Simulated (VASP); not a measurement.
Output of a VASP run:

OSZICAR:
```
       N       E                     dE             d eps       ncg     rms          rms(c)
DAV:   1     0.734271839017E+02    0.73427E+02   -0.91417E+03   535   0.235E+03
DAV:   2    -0.105074920839E+00   -0.73532E+02   -0.71689E+02   530   0.392E+02
DAV:   3    -0.857631816324E+01   -0.84712E+01   -0.84192E+01   665   0.951E+01
DAV:   4    -0.880738465387E+01   -0.23107E+00   -0.23102E+00   570   0.165E+01
DAV:   5    -0.881276431311E+01   -0.53797E-02   -0.53796E-02   669   0.263E+00    0.331E+00
DAV:   6    -0.841543401503E+01    0.39733E+00   -0.55336E-01   625   0.427E+00    0.175E+00
DAV:   7    -0.833130777576E+01    0.84126E-01   -0.28534E-01   635   0.378E+00    0.537E-01
DAV:   8    -0.833217812380E+01   -0.87035E-03   -0.17226E-02   630   0.229E+00    0.128E-01
DAV:   9    -0.833210928726E+01    0.68837E-04   -0.11597E-03   640   0.677E-01    0.246E-02
DAV:  10    -0.833212895485E+01   -0.19668E-04   -0.58361E-05   600   0.780E-02    0.108E-02
DAV:  11    -0.833213483382E+01   -0.58790E-05   -0.12206E-05   560   0.407E-02    0.266E-03
DAV:  12    -0.833213503664E+01   -0.20282E-06   -0.12594E-06   665   0.131E-02    0.112E-03
DAV:  13    -0.833213485907E+01    0.17756E-06   -0.11683E-07   492   0.301E-03    0.314E-04
DAV:  14    -0.833213481636E+01    0.42716E-07   -0.12840E-08   350   0.116E-03
   1 F= -.90323105E+01 E0= -.90323105E+01  d E =0.000000E+00
```

**OUTCAR**
```
------------------------ aborting loop because EDIFF is reached ----------------------------------------
 Edisp (eV)   -0.70018
  FORCE on cell =-STRESS in cart. coord.  units (eV):
  Direction    XX          YY          ZZ          XY          YZ          ZX
  --------------------------------------------------------------------------------------
  Total       0.07816     0.07816     0.07816    -0.00000    -0.00000     0.00000
  in kB       1.98020     1.98020     1.98020    -0.00000    -0.00000     0.00000
  external pressure =        1.98 kB  Pullay stress =        0.00 kB
  volume of cell :       63.24
      direct lattice vectors                 reciprocal lattice vectors
     0.000000000  3.162171049  3.162171049    -0.158119214  0.158119214  0.158119214
     3.162171049  0.000000000  3.162171049     0.158119214 -0.158119214  0.158119214
     3.162171049  3.162171049  0.000000000     0.158119214  0.158119214 -0.158119214
  FREE ENERGIE OF THE ION-ELECTRON SYSTEM (eV)
  ---------------------------------------------------
  free  energy   TOTEN  =        -9.0323104637 eV

  energy  without entropy=       -9.0323104637  energy(sigma->0) =       -9.03231046

 total charge

# of ion       s       p       d       tot
------------------------------------------
    1        0.183   0.144   0.025   0.352
    2        0.183   0.144   0.025   0.352
    3        1.113   1.398   9.962  12.474
--------------------------------------------------
tot          1.480   1.686  10.012  13.177

 Electric field gradients after diagonalization (V/A^2)
 (convention: |V_zz| > |V_xx| > |V_yy|)
----------------------------------------------------------------------
 ion       V_xx      V_yy      V_zz     asymmetry (V_yy - V_xx)/ V_zz
----------------------------------------------------------------------
   1       0.000     0.000    -0.000       0.000
   2       0.000     0.000    -0.000       0.000
   3       0.002     0.002    -0.005       0.000
```
(Selected blocks of OUTCAR.)

POSCAR:
```
Mg2Ge
1
    0.0000000000     3.1621710495     3.1621710495
    3.1621710495     0.0000000000     3.1621710495
    3.1621710495     3.1621710495     0.0000000000
Mg Ge
2 1
Direct
  0.2500000000   0.2500000000   0.2500000000
  0.7500000000   0.7500000000   0.7500000000
  0.0000000000   0.0000000000   0.0000000000
```

Reconstruct the remaining input files.

This is not unique; one that fits is the input of the run itself, PBE GGA with D3 dispersion (zero damping), plane waves, VASP's PBE PAW potentials (set 64).

### INCAR
```
SYSTEM = Mg2Ge
PREC = Accurate
ENCUT = 520
EDIFF = 1E-7
NELM = 100
ALGO = Normal
LREAL = .FALSE.
LASPH = .TRUE.
ISMEAR = -5
GGA = PE
IVDW = 11
LMAXMIX = 4
LWAVE = .FALSE.
LCHARG = .TRUE.
LORBIT = 11
NEDOS = 601
ISIF = 2
LEFG = .TRUE.
```

File KPOINTS:
```
Automatic
0
G
 7 7 7
```

POTCAR, in this order: Mg Ge_d (PBE.64 set). Program: vasp_std.

The compound is Mg2Ge in the antifluorite structure. It was relaxed first.
